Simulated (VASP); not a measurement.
Data:

Sn is modelled in the cubic space group Fd-3m, origin choice 1 (No. 227), the diamond structure, Pearson symbol cF8. Cell: a = b = c = 6.6524 Å, α = β = γ = 90.00°. Sn on 8a is coordinated by 4 Sn at 2.881 Å (tetrahedral). (Neighbours: up to the widest gap in distance over summed covalent radii, below 1.35, at either atom.)
(The calculation used a cell of 2 atoms; values per cell refer to that cell.)

Level of theory: PBE GGA, VASP's PBE PAW potentials (set 64) (plane waves; VASP). Run with 480 eV cut-off, 10×10×10 Γ-centred mesh, first-order Methfessel-Paxton smearing of 0.10 eV, potentials Sn_d.

Each relaxation starts from this cell; other phases were not tried.

Problem. The cell is relaxed at 10 GPa. What happens?

Solution. The volume per atom goes from 36.80 to 30.73 Å³ (-16.5 %), and the cell becomes a = b = c = 6.2646 Å, α = β = γ = 90.00°, space group Fd-3m.

Problem. The cell is relaxed at 20 GPa. What happens?

Solution. The volume per atom goes from 36.80 to 27.77 Å³ (-24.5 %), and the cell becomes a = 6.0565 Å, b = 6.0565 Å, c = 6.0565 Å, α = 90.00°, β = 90.00°, γ = 90.00°, space group Fd-3m.

Failed runs are left out, and for metals the shear rows, which the mesh's noise covers.

The compound is Sn in the diamond structure, grey tin, stable below 13 °C at ambient pressure. At 10 and 20 GPa real tin takes denser phases, so the compressed diamond cells are hypothetical.
